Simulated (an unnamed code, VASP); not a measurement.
## HfS2: VASP beside the unnamed code

Aim: how closely do two programs agree when they are given the same cell, functional and k mesh?

Calculated with the unnamed code; plane waves, with VASP 6.6.1 beside it; G0W0 gap at PBE.

In doubt: GW ran without a cut-off Coulomb interaction for the vacuum, so the values of those runs are not to be relied on.

**1. Set-up**

The cell holds 3 atoms: 1 Hf and 2 S. Cell: a = 4.079 Å, b = 4.079 Å, c = 14.000 Å, α = 90.0°, β = 90.0°, γ = 120.0°. Vacuum lies along c.

**2. The unnamed code: G0W0 gap, PBE**

The unnamed code runs on its default PAW (the set named soft_2) files.

Quasiparticle shifts depend on high empty states and on the cores, so they are the hardest test of two PAW sets.

input.yaml

```yaml
crystal:
  lattice:
    - [4.07928512, 0.0, 0.0]
    - [-2.03964256, 3.5327645432, 0.0]
    - [0.0, 0.0, 14.0]
  atoms:
    - { symbol: Hf, position: [0.0, 0.0, 0.5] }
    - { symbol: S, position: [0.3333333333, 0.6666666667, 0.5869699724] }
    - { symbol: S, position: [0.6666666667, 0.3333333333, 0.4130300276] }
hamiltonian:
  xc: pbe
  pseudopotentials: { kind: paw }
kpoints:
  mp_grid: { grid: [9, 9, 1] }
scf:
  occupations: { method: fixed }
gw:
  n_empty_bands: 380
  ecut_chi: 90.0
  qp_bands: [v2, c2]
  qp_kpoints: band_edges
  screening: { model: contour_deformation }
```

Command:

```console
$ dft run input.yaml --threads 4 --pin off --max-ram 9216MiB --backend cpu --events-out ev --progress --plain --runs-dir out
```

Numbers of over 12 decimals in the logs are rounded to 6 here.

Output:

```text
Engine: dft, aarch64-unknown-linux-gnu
Pseudopotentials: kind: paw
Pseudopotential: Hf, paw, valence charge 26, recommended cutoff 420 eV (normal), Hf.paw
Pseudopotential: S, paw, valence charge 6, recommended cutoff 420 eV (normal), S.paw
Functional definition: PBE
  parameter kappa = 0.804
  parameter beta = 0.066725
  exchange = pbe_x(kappa = kappa, mu = beta*pi^2/3)
  correlation = pbe_c(beta = beta)
Crystal: 3 atoms, lattice volume = 201.756 Å³
Basis set: ecut = 420 eV, 3923 PW (Γ)
Bands: 23, of which v1, the nominal top of the filled ones, is band 19 counted from 1 (18 counted from 0)
Symmetry: 12 space group operations
Space group: P-3m1 (ITA 164), of the structure as read, at distance tolerance 5.9e-5 Å
k-points: 12 of 81
Non-local potential: Hf, projectors of the file, l = 0: 3, l = 1: 2, l = 2: 2, l = 3: 3
Non-local potential: S, projectors of the file, l = 0: 2, l = 1: 2, l = 2: 2
PAW form: soft (Blöchl's): semilocal exchange-correlation on the pseudo side does not see the compensation charge
PAW one-centre angular grid: Hf, 590 points (default); XC on 64 Gauss nodes
PAW one-centre angular grid: S, 110 points (default); XC on 64 Gauss nodes
Initial density: superposition of atomic densities (neutral atoms: chi_scale 0, normalization atom), corrected by the library's trained network
Initial wavefunctions: pseudopotential atomic-orbital guess
Functional: x = pbe(κ = 0.804, μ = 0.219515), c = pbe(β = 0.066725)
SCF iter   1: F=—  HF=-17529.475099 eV  |F-HF|=—  |Δ(HF+E_count)|=         —  Δρ=1.70e-3  dr2=1.16e-2  ethr=1.77e-3  ⟨swp⟩=5.1  Hψ=1110  notcnv=0  defer=19
preconditioner: auto → Resta (q_TF=auto, 2.066 Å⁻¹)  ε∞=2.6  [insulator: Δε(μ)=1.738 eV  Ē_g=11.315 eV  n_scr=38 (ndim 8)  ℏωp=14.3 eV  f_vac=0.609  ε∞_Penn≈2.6  vacuum switching on, ρ_ref=9.3e-3 e/Å³]
SCF iter   2: F=—  HF=-17529.473503 eV  |F-HF|=—  |Δ(HF+E_count)|=   1.60e-3  Δρ=6.49e-4  dr2=9.44e-4  ethr=3.05e-5  ⟨swp⟩=3.1  Hψ=601  notcnv=0  defer=23
SCF iter   3: F=—  HF=-17529.473831 eV  |F-HF|=—  |Δ(HF+E_count)|=   3.28e-4  Δρ=3.48e-4  dr2=1.89e-4  ethr=2.48e-6  ⟨swp⟩=2.0  Hψ=481  notcnv=0  defer=23
SCF iter   4: F=—  HF=-17529.474368 eV  |F-HF|=—  |Δ(HF+E_count)|=   5.36e-4  Δρ=1.33e-4  dr2=3.06e-5  ethr=4.98e-7  ⟨swp⟩=2.2  Hψ=524  notcnv=0  defer=23
SCF iter   5: F=—  HF=-17529.474480 eV  |F-HF|=—  |Δ(HF+E_count)|=   1.13e-4  Δρ=3.25e-5  dr2=2.53e-6  ethr=8.05e-8  ⟨swp⟩=2.3  Hψ=460  notcnv=0  defer=13
SCF iter   6: F=—  HF=-17529.474482 eV  |F-HF|=—  |Δ(HF+E_count)|=   1.85e-6  Δρ=8.29e-6  dr2=1.30e-7  ethr=6.66e-9  ⟨swp⟩=2.1  Hψ=462  notcnv=0  defer=16
SCF iter   7: F=-17529.474482 eV  HF=-17529.474482 eV  |F-HF|=1.66e-8  |Δ(HF+E_count)|=   2.98e-7  Δρ=2.19e-6  dr2=9.40e-9  ethr=2.63e-10  ⟨swp⟩=7.2  Hψ=895  notcnv=0
SCF 1 converged in 7 iterations: F = -17529.474482 eV  dr2 = 9.40e-9
  greatest PAW one-centre occupation: 0.999 electrons in one spin orbital (limit 2), on the Hf atom at site 0 (counted from 0), in its partial waves of l = 0
NSCF: frozen V_eff on 12 k-points
G₀W₀ screening: q 1/12
G₀W₀ screening: q 2/12 (q-point 7)
G₀W₀ screening: q 3/12 (q-point 8)
G₀W₀ screening: q 4/12 (q-point 11)
G₀W₀ screening: q 5/12 (q-point 2)
G₀W₀ screening: q 6/12 (q-point 3)
G₀W₀ screening: q 7/12 (q-point 4)
G₀W₀ screening: q 8/12 (q-point 5)
G₀W₀ screening: q 9/12 (q-point 6)
G₀W₀ screening: q 10/12 (q-point 9)
G₀W₀ screening: q 11/12 (q-point 10)
G₀W₀ screening: q 12/12
G₀W₀ self-energy: k 1/12
G₀W₀ self-energy: k 2/12
G₀W₀ self-energy: k 3/12
G₀W₀ self-energy: k 4/12
G₀W₀ self-energy: k 5/12
G₀W₀ self-energy: k 6/12
G₀W₀ self-energy: k 7/12
G₀W₀ self-energy: k 8/12
G₀W₀ self-energy: k 9/12
G₀W₀ self-energy: k 10/12
G₀W₀ self-energy: k 11/12
G₀W₀ self-energy: k 12/12
NSCF: frozen V_eff on 1 k-points
NSCF: frozen V_eff on 1 k-points
[...]
SCF converged after 7 iterations
Free energy (F): -17529.474482 eV
Harris-Foulkes:  -17529.474482 eV  (|F-HF|=1.66e-8)
Internal energy: -17529.474482 eV  (E = F + TS)
E sigma→0 (E₀):  -17529.474482 eV
Fermi energy:    -1.262058 eV
--- Per-component energies (eV) ---
  E_band       = -605.244864
  E_kinetic    = 625.508507
  E_local      = -19798.643192  (includes V_loc(G=0)·N_el)
  E_nonlocal   = -1188.200379
  E_hartree    = 9386.558571
  E_xc         = -490.557590
  E_vxc        = -436.023704  (∫ρ·V_xc dr)
  E_paw        = -8125.555431  (= ΣΔE_a)
  E_vpaw       = 1418.994538  (= ΣTr[D̂ρ^β])
  E_aug_tail   = 0.000002  (compensation charges beyond the density's cutoff)
  E_ewald      = 2061.415029
  E_smearing   = -0.000000  (= −TS)
  E_closure    = 0.000000  (closes the sum)
  Σ components = -17529.474482   (vs F -17529.474482, Δ=0.00e0)
--- Band table (eV; the first three rows and the last of 12) ---
  k-point 0: bands = [... 15 lower, -4.1806, -1.6172, -1.6172, -1.5878, 0.5287, 0.5287, 1.2822, 3.9789]
  k-point 1: bands = [... 15 lower, -4.1238, -2.1770, -1.8436, -1.4476, 0.6463, 0.8069, 1.5750, 3.6344]
  k-point 2: bands = [... 15 lower, -4.0007, -2.9014, -2.2678, -1.2952, 0.6831, 1.3040, 1.9139, 3.1424]
  k-point 11: bands = [... 15 lower, -4.2403, -2.4853, -2.3882, -2.3882, 0.7218, 1.8369, 1.8369, 3.7757]
--- G₀W₀: contour deformation, 7 samples at zero and on the imaginary axis and 1 off it, 81 q-points, 380 empty bands' worth ---
  eigenvalues of the whole cell's RPA ε∞ on this k-mesh (on a slab, of 1 + 4πα/V) = 1.3952, 4.1325, 4.1325; static W/v taken at q = 0 is 0.852677
  bands read: the sum over 399 bands ends inside a degenerate multiplet in 1 slot, whose members it reads at an even weight; the widest, k=11: bands 399 to 400 (counted from 1) at 1/2 each
  gw.qp_kpoints: band_edges: 12 of 12 stored k-points solved, in 1 pass; an edge of the gap read off the rows below is read off those points alone
    ik  band        ε_KS         Σx   Σc(E_QP)       V_xc       Z   E_QP_lin       E_QP  E_QP is
     0    18     -1.6172   -18.1359     1.8245   -15.6762  0.7262    -2.2641    -2.2523  root
     0    19     -1.5878   -16.6327     2.0963   -13.8563  0.7059    -2.2875    -2.2679  root
     0    20      0.5287   -10.3039    -4.4457   -15.4056  0.7282     1.1986     1.1848  root
     0    21      0.5287   -10.3039    -4.4457   -15.4056  0.7282     1.1986     1.1848  root
     1    18     -1.8436   -17.8758     1.7820   -15.4656  0.7230    -2.4839    -2.4718  root
     1    19     -1.4476   -16.9500     2.0016   -14.2928  0.7098    -2.1198    -2.1033  root
     1    20      0.6463   -10.2043    -4.3722   -15.2117  0.7266     1.2948     1.2815  root
     1    21      0.8069   -10.5634    -4.4866   -15.6967  0.7219     1.4682     1.4536  root
     2    18     -2.2678   -17.7375     1.9218   -15.1735  0.7151    -2.9253    -2.9101  root
     2    19     -1.2952   -17.3644     1.8861   -14.8567  0.7133    -1.9300    -1.9168  root
     2    20      0.6831    -9.9366    -4.2624   -14.8119  0.7261     1.3083     1.2960  root
     2    21      1.3040   -10.7301    -4.8108   -16.1940  0.7087     1.9751     1.9570  root
     3    18     -2.6371   -17.8404     2.1801   -14.9904  0.7069    -3.3269    -3.3071  root
     3    19     -1.5095   -17.3290     1.9252   -14.7795  0.7102    -2.1479    -2.1338  root
     3    20      0.6723    -9.9117    -4.1742   -14.6927  0.7251     1.2912     1.2792  root
     3    21      1.5925   -10.7692    -5.1631   -16.6127  0.7021     2.2943     2.2729  root
     4    18     -2.6752   -17.0599     2.3424   -14.1233  0.6719    -3.2917    -3.2695  root
     4    19     -1.8360   -17.3553     2.1717   -14.5258  0.7033    -2.5119    -2.4938  root
     4    20      0.6583    -9.9012    -4.1542   -14.6640  0.7245     1.2790     1.2669  root
     4    21      1.3039   -10.3592    -5.0206   -16.0712  0.7100     2.0151     1.9953  root
     5    18     -2.2391   -17.6590     1.8590   -15.1738  0.7147    -2.8797    -2.8653  root
     5    19     -1.2621   -17.4206     1.9504   -14.8384  0.7137    -1.9076    -1.8939  root
     5    20      0.8246    -9.9352    -4.6527   -15.2287  0.7215     1.4800     1.4654  root
     5    21      1.0424   -10.6652    -4.3129   -15.6007  0.7179     1.6793     1.6649  root
[...]
10    18     -2.4868   -17.6617     2.3750   -14.6943  0.6815    -3.1037    -3.0792  root
    10    19     -1.9977   -17.6347     2.2248   -14.7690  0.7002    -2.6568    -2.6386  root
    10    20      0.8534    -9.8813    -4.6704   -15.1805  0.7166     1.4968     1.4822  root
    10    21      1.5729   -10.5474    -5.0029   -16.2337  0.7065     2.2773     2.2562  root
    11    18     -2.3882   -17.8740     2.3628   -14.9374  0.6818    -2.9831    -2.9620  root
    11    19     -2.3882   -17.8740     2.3628   -14.9374  0.6818    -2.9831    -2.9620  root
    11    20      0.7218    -9.6774    -4.6952   -15.0031  0.7210     1.3664     1.3523  root
    11    21      1.8369   -10.7944    -5.0858   -16.5464  0.6952     2.5271     2.5031  root
```

Wall time 5.5 min (4 threads of Arm Neoverse V1, shared host); peak memory 1.8 GiB; 21 min of CPU time.

[end of part 1 of 2]

[Lines on the potential files, build, host, timing and source positions are cut from VASP's logs without a mark.]

[Logs are printed without paths, hosts, clocks, repeated set-up lines and the standing remarks that a program may print on its own settings, such as how far it seeks lower states.]

[Hosts, paths, dates, database ids (printed as entryN), source tags and the programs' standing remarks are cut or masked in the printed files.]
